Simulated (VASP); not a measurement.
OSZICAR of a VASP run on MnSb (NiAs type):

**OSZICAR**
```
       N       E                     dE             d eps       ncg     rms          rms(c)
DAV:   1     0.309754467561E+03    0.30975E+03   -0.19258E+04  3464   0.141E+03
DAV:   2     0.232847880322E+01   -0.30743E+03   -0.29752E+03  3140   0.379E+02
DAV:   3    -0.138795870581E+02   -0.16208E+02   -0.15662E+02  3645   0.926E+01
DAV:   4    -0.142781756838E+02   -0.39859E+00   -0.39525E+00  3319   0.133E+01
DAV:   5    -0.142855194245E+02   -0.73437E-02   -0.73378E-02  3490   0.224E+00    0.127E+01
DAV:   6    -0.162081012195E+02   -0.19226E+01   -0.28491E+01  3194   0.512E+01    0.202E+01
DAV:   7    -0.129036186056E+02    0.33045E+01   -0.12915E+01  3093   0.377E+01    0.530E+00
DAV:   8    -0.130081169352E+02   -0.10450E+00   -0.69041E-01  3111   0.450E+00    0.255E+00
DAV:   9    -0.130000355858E+02    0.80813E-02   -0.15610E-01  3195   0.342E+00    0.984E-01
DAV:  10    -0.130046045341E+02   -0.45689E-02   -0.14757E-02  3179   0.811E-01    0.620E-01
DAV:  11    -0.130056150459E+02   -0.10105E-02   -0.15059E-03  3354   0.292E-01    0.332E-01
DAV:  12    -0.130060004371E+02   -0.38539E-03   -0.93690E-04  3451   0.260E-01    0.139E-01
DAV:  13    -0.130060506077E+02   -0.50171E-04   -0.13744E-04  3267   0.940E-02    0.770E-02
DAV:  14    -0.130060788796E+02   -0.28272E-04   -0.76214E-05  3091   0.705E-02    0.233E-02
DAV:  15    -0.130060792989E+02   -0.41927E-06   -0.40283E-06  3114   0.197E-02    0.793E-03
DAV:  16    -0.130060798391E+02   -0.54021E-06   -0.91472E-07  3215   0.681E-03    0.399E-03
DAV:  17    -0.130060807468E+02   -0.90767E-06   -0.39844E-07  3004   0.534E-03    0.193E-03
DAV:  18    -0.130060809837E+02   -0.23689E-06   -0.12045E-07  1572   0.292E-03    0.143E-03
DAV:  19    -0.130060809613E+02    0.22350E-07   -0.23068E-08  1547   0.145E-03
   1 F= -.13006081E+02 E0= -.13005630E+02  d E =-.130061E+02  mag=    -6.5961
```

Which electronic solver shows in the log?

It is blocked Davidson (ALGO = Normal, or the opening steps of other solvers). The INCAR had ALGO = Normal.

How was spin treated?

Collinear spin (ISPIN = 2): the summary line carries one mag value, -6.60 μB in the cell.

Can the final energy be trusted as converged?

Self-consistency was reached. It stopped with EDIFF = 1E-7, NELM = 100, NSW = 30 and EDIFFG = -0.01 after 1 ionic step (vdW-DF2, plane waves, VASP's PBE PAW potentials (set 64)).

The compound is MnSb in the NiAs type structure. This cell is one point of a volume scan, at 0.97 of the reference volume.
